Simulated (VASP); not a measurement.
Ti2TeS:

```
Ti Te S
1.0
     3.23494    0.00000    0.00000
    -1.61747    2.80154    0.00000
     0.00000    0.00000    8.79264
Ti Te S
2 1 1
Direct
  0.66667 0.33333 0.31000
  0.66667 0.33333 0.69000
  0.00000 0.00000 0.50000
  0.66667 0.33333 0.00000
```

The cell was built by a generator and needn't be a form met in nature.

| Property | Result |
| --- | --- |
| Program | VASP 6.6.1 |
| Task | relaxation of cell and atoms |
| Functional | PBE |
| Potentials or basis | VASP PAW PBE potentials, release 64 (Ti_sv, Te, S) |
| Cutoff | 520 eV |
| k mesh | 5 × 5 × 2 |
| Occupations | gaussian, width 0.15 eV |
| Spin | no spin polarisation |

At the start: pressure 15.1 GPa; volume 19.92 Å³/atom.

Task: Where does the relaxation end?

Result: Over 19 steps the energy falls by 734.0 meV/atom and the volume is 22.86 Å³/atom (+14.7 %); space group P-6m2 (No. 187, to 0.05 Å).

Step by step:
| step | energy change (eV) | largest force (eV/Å) | pressure (GPa) | volume (Å³) |
| --- | --- | --- | --- | --- |
| 1 | 0.0000 | 5.1241 | 15.07 | 79.69 |
| 2 | -1.8135 | 1.3765 | -10.27 | 103.07 |
| 3 | -1.8160 | 1.5872 | -8.93 | 100.20 |
| 4 | -1.6397 | 5.8488 | 8.97 | 93.75 |
| 5 | -2.8714 | 0.0801 | -2.92 | 96.97 |
| 6 | -2.8755 | 0.2706 | -3.34 | 96.86 |
| 7 | -2.8764 | 0.3275 | -3.21 | 96.78 |
| 8 | -2.9307 | 0.2784 | 0.99 | 91.13 |
| 9 | -2.9328 | 0.1218 | -0.53 | 92.27 |
| 10 | -2.9331 | 0.1530 | -0.52 | 92.07 |
| 11 | -2.9327 | 0.2301 | -0.15 | 91.60 |
| 12 | -2.9331 | 0.1677 | -0.21 | 91.82 |
| 13 | -2.9332 | 0.1749 | -0.21 | 91.92 |
| 14 | -2.9343 | 0.0114 | 0.01 | 91.55 |
| 15 | -2.9346 | 0.0750 | -0.02 | 91.62 |
| 16 | -2.9345 | 0.0077 | 0.08 | 91.58 |
| 17 | -2.9346 | 0.0435 | 0.10 | 91.60 |
| 18 | -2.9357 | 0.0214 | 0.06 | 91.51 |
| 19 | -2.9361 | 0.0756 | -0.19 | 91.44 |

Final structure:
```xyz
4
Lattice="3.6039 0.0000 0.0000 -1.8019 3.1211 0.0000 0.0000 0.0000 8.1294" Properties=species:S:1:pos:R:3 pbc="T T T"
Ti    1.8019    1.0404    2.2292
Ti    1.8019    1.0404    5.9002
Te    0.0000    0.0000    4.0647
S     1.8019    1.0404    0.0000
```

Caveat: the k mesh is coarse (spacing up to 0.45 Å⁻¹), so the values aren't converged; the relaxation stopped at a loose force limit of 0.08 eV/Å, so its end isn't a converged minimum.

The PBE cell relaxation behind this (4 atoms in its input) needed 2.4 min of wall time on one MPI rank of AMD EPYC 9R14 (Zen 4). Launch command: `mpirun -np 1 vasp_std > vasp.out`. The host was shared with other jobs.
